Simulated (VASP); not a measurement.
# CuF (P6_3/mmc) in VASP: a series of runs, part 2 of 2

VASP 6.6.1. Earlier steps stand in the parts before.

### Step 4. Single point, PBE (biaxial_xy strain +2.9%)

Contents of INCAR:

```
SYSTEM = CuF
PREC = Accurate
ENCUT = 520
EDIFF = 1E-6
ISMEAR = -1
SIGMA = 0.02
LREAL = .False.
LASPH = .True.
NELM = 100
ALGO = Fast
ISIF = 2
LWAVE = .False.
LCHARG = .True.
GGA = PE
LELF = .True.
LVHAR = .True.
NBANDS = 26
```

Contents of KPOINTS:

```
regular mesh
0
Gamma
  12 12 6
  0 0 0
```

Contents of POSCAR:

```
CuF
1.0
    3.6086538685      0.0000000000      0.0000000000
   -1.8043269342      3.1251859236      0.0000000000
    0.0000000000      0.0000000000      5.0825198265
Cu F
2 2
Direct
    0.3333333333      0.6666666667      0.2500000000
    0.6666666667      0.3333333333      0.7500000000
    0.6666666667      0.3333333333      0.2500000000
    0.3333333333      0.6666666667      0.7500000000
```

Potentials or basis: VASP PAW PBE potentials, release 64 (Cu, F).

On the command line:

```
> cat potpaw_PBE.64/Cu/POTCAR potpaw_PBE.64/F/POTCAR > POTCAR
> mpirun -np 1 vasp_std > vasp.out
```

OUTCAR:

```text
SYSTEM = CuF
   PREC = Accurate
   ENCUT = 520
   EDIFF = 1E-6
   ISMEAR = -1
   LREAL = .False.
   LASPH = .True.
   NELM = 100
   ISIF = 2
   GGA = PE

 ion  position               nearest neighbor table
   1  0.333  0.667  0.250-   3 2.08   3 2.08   3 2.08
   2  0.667  0.333  0.750-   4 2.08   4 2.08   4 2.08
   3  0.667  0.333  0.250-   1 2.08   1 2.08   1 2.08
   4  0.333  0.667  0.750-   2 2.08   2 2.08   2 2.08

  LATTYP: Found a hexagonal cell.
 ALAT       =     3.6086538685
 C/A-ratio  =     1.4084254162

  Lattice vectors:

 A1 = (   3.6086538685,   0.0000000000,   0.0000000000)
 A2 = (  -1.8043269342,   3.1251859236,   0.0000000000)
 A3 = (   0.0000000000,   0.0000000000,   5.0825198265)

Analysis of symmetry for initial positions (statically):
=====================================================================
 Subroutine PRICEL returns:
 Original cell was already a primitive cell.

 Routine SETGRP: Setting up the symmetry group for a
 hexagonal supercell.

 Subroutine GETGRP returns: Found 24 space group operations
 (whereof 12 operations were pure point group operations)
 out of a pool of 24 trial point group operations.

The static configuration has the point symmetry D_3d.
 The point group associated with its full space group is D_6h.

Analysis of symmetry for dynamics (positions and initial velocities):
=====================================================================
 Subroutine PRICEL returns:
 Original cell was already a primitive cell.

 Routine SETGRP: Setting up the symmetry group for a
 hexagonal supercell.

 Subroutine GETGRP returns: Found 24 space group operations
 (whereof 12 operations were pure point group operations)
 out of a pool of 24 trial point group operations.

The dynamic configuration has the point symmetry D_3d.
 The point group associated with its full space group is D_6h.

 Subroutine INISYM returns: Found 24 space group operations
 (whereof 12 operations are pure point group operations),
 and found     1 'primitive' translations

[... 122 lines left out ...]
   LORBIT       =      0    0 simple, 1 ext, 2 COOP (PROOUT), +10 PAW based schemes
   GGA     = PE    functional components
   LHFCALC =     F    Hartree Fock is set to
   AEXX    =    0.0000 exact exchange contribution
   IVDW    =     0    specifies the selected vdW correction
   LEPSILON=     F    determine dielectric tensor
   LRPA    =     F    only Hartree local field effects (RPA)
 non-spin polarized calculation
 RMM-DIIS sequential band-by-band and
  energy-cutoff  :      520.00
  volume of cell :       57.32
 maximum number of plane-waves:      1561
 NGX is ok and might be reduce to    28
   NGX = 13   NGY = 13   NGZ = 19

 number of electron      36.0000011 magnetization

 Free energy of the ion-electron system (eV)
  ---------------------------------------------------
  ext. energy  EPLUGINS =         0.00000000
  ---------------------------------------------------
  free energy    TOTEN  =       -14.26783938 eV

  energy without entropy =      -14.26262362  energy(sigma->0) =      -14.26523150

 E-fermi :   2.7246     XC(G=0):  -9.7472

 val. band max:        2.7237884702   @ k =   0.1667   0.0000   0.0000
 cond. band min:       2.7270246265   @ k =   0.0000   0.0000   0.3333
 fundamental gap:      0.0032361562
 Fermi energy:         2.7246468067

 k-point     1 :       0.0000    0.0000    0.0000
  band No.  band energies     occupation
      1     -21.6212      2.00000
      2     -21.4088      2.00000
      3      -3.8124      2.00000
      4      -3.5986      2.00000
      5      -3.5986      2.00000
      6      -3.3914      2.00000
[... 685 lines left out ...]
     25      13.2331      0.00000
     26      15.6517      0.00000

 [... further k-points ...]

------------------------ aborting loop because EDIFF is reached ----------------------------------------

  FORCE on cell =-STRESS in cart. coord.  units (eV):
  Direction    XX          YY          ZZ          XY          YZ          ZX
  --------------------------------------------------------------------------------------
  -------------------------------------------------------------------------------------
  Total       -0.6106106     -0.6106106      0.2177681     -0.0000000      0.0000000      0.0000000
  in kB      -17.0676903    -17.0676903      6.0870188     -0.0000000      0.0000000      0.0000000
  external PRESSURE =      -9.3494539 kB  Pullay stress =       0.0000000 kB

 VOLUME and BASIS-vectors are now :
 -----------------------------------------------------------------------------
  energy-cutoff  :      520.00
  volume of cell :       57.32
      direct lattice vectors                 reciprocal lattice vectors
     3.608653868  0.000000000  0.000000000     0.277111642  0.159990481  0.000000000
    -1.804326934  3.125185924  0.000000000     0.000000000  0.319980963  0.000000000
     0.000000000  0.000000000  5.082519826     0.000000000  0.000000000  0.196752799

 POSITION                                       TOTAL-FORCE (eV/Angst)
 -----------------------------------------------------------------------------------
     -0.00000      2.08346      1.27063        -0.000000     -0.000000      0.000000
      1.80433      1.04173      3.81189        -0.000000      0.000000      0.000000
      1.80433      1.04173      1.27063         0.000000      0.000000      0.000000
     -0.00000      2.08346      3.81189         0.000000      0.000000      0.000000
 -----------------------------------------------------------------------------------
    total drift:                                0.000000     -0.000000      0.000000

  FREE ENERGIE OF THE ION-ELECTRON SYSTEM (eV)
  ---------------------------------------------------
  free  energy   TOTEN  =       -14.2678393824 eV

  energy  without entropy=      -14.2626236163  energy(sigma->0) =      -14.26523150
```

OSZICAR:

```text
N       E                     dE             d eps       ncg     rms          rms(c)
DAV:   1     0.370372869384E+03    0.37037E+03   -0.17323E+04  4002   0.198E+03
DAV:   2     0.346809795783E+02   -0.33569E+03   -0.31313E+03  4110   0.406E+02
DAV:   3    -0.140666656243E+02   -0.48748E+02   -0.47058E+02  4644   0.176E+02
DAV:   4    -0.158705395113E+02   -0.18039E+01   -0.17905E+01  5034   0.357E+01
DAV:   5    -0.158893022729E+02   -0.18763E-01   -0.18759E-01  4734   0.351E+00    0.795E+00
RMM:   6    -0.147902994389E+02    0.10990E+01   -0.76009E+00  4866   0.306E+01    0.576E+00
RMM:   7    -0.142861568849E+02    0.50414E+00   -0.22424E+00  4554   0.205E+01    0.163E+00
RMM:   8    -0.142782282030E+02    0.79287E-02   -0.13425E-01  5333   0.269E+00    0.116E+00
RMM:   9    -0.142722993010E+02    0.59289E-02   -0.10728E-01  4877   0.450E+00    0.593E-01
RMM:  10    -0.142673721895E+02    0.49271E-02   -0.25496E-02  4777   0.180E+00    0.146E-01
RMM:  11    -0.142678479497E+02   -0.47576E-03   -0.59188E-03  5113   0.746E-01    0.103E-01
RMM:  12    -0.142678565165E+02   -0.85667E-05   -0.17859E-03  5567   0.310E-01    0.497E-02
RMM:  13    -0.142678701686E+02   -0.13652E-04   -0.12334E-04  5174   0.851E-02    0.504E-02
RMM:  14    -0.142678346064E+02    0.35562E-04   -0.21446E-04  5033   0.178E-01    0.205E-02
RMM:  15    -0.142678403514E+02   -0.57450E-05   -0.33181E-05  4150   0.372E-02    0.203E-02
RMM:  16    -0.142678393824E+02    0.96894E-06   -0.18021E-06  3514   0.173E-02
   1 F= -.14267839E+02 E0= -.14265231E+02  d E =-.521577E-02
```

stdout:

```text
POSCAR found type information on POSCAR CuF
 POSCAR found :  2 types and       4 ions
 scaLAPACK will be used
 LDA part: xc-table for (Slater+PW92), standard interpolation
 POSCAR, INCAR and KPOINTS ok, starting setup
 FFT: planning ... GRIDC
 FFT: planning ... GRID_SOFT
 FFT: planning ... GRID
 WAVECAR not read
 entering main loop
```

Run time: 53 s. Hardware: 1 thread of Intel Xeon 6975P-C (Granite Rapids), shared host; peak memory 0.23 GiB.

Results:

* Free energy: -14.2678 eV
* Pressure: -0.9 GPa
* Band gap on the k mesh: none (metal or under the smearing width)

Stress tensor (GPa, compression positive):
```
-1.71  0.00  0.00
 0.00 -1.71  0.00
 0.00  0.00  0.61
```

Caveat: the run has no spin polarisation; semilocal functionals often make such compounds metallic where correlation or magnetic order opens a gap, which also shifts bond lengths.

### Step 5. Overview

| level | cell | gap on the mesh (eV) | pressure (GPa) |
| --- | --- | --- | --- |
| PBE | uniaxial_z strain -3.6% | none | 6.8 |
| r2SCAN | biaxial_xy strain +2.9% | none | -4.3 |
| PBE | biaxial_xy strain +2.9% | none | -0.9 |

Alike in all rows: task single point; potentials or basis VASP PAW PBE potentials, release 64 (Cu, F); no spin polarisation; k mesh 12 × 12 × 6; cutoff (eV) 520; smearing fermi-dirac 0.02 eV.

Caveats: the run has no spin polarisation; semilocal functionals often make such compounds metallic where correlation or magnetic order opens a gap, which also shifts bond lengths; the PAW data sets were made with another functional, which shifts forces and pressure a little (some runs).

Total energies depend on the potentials used, so only differences within one code and one set of settings carry meaning.
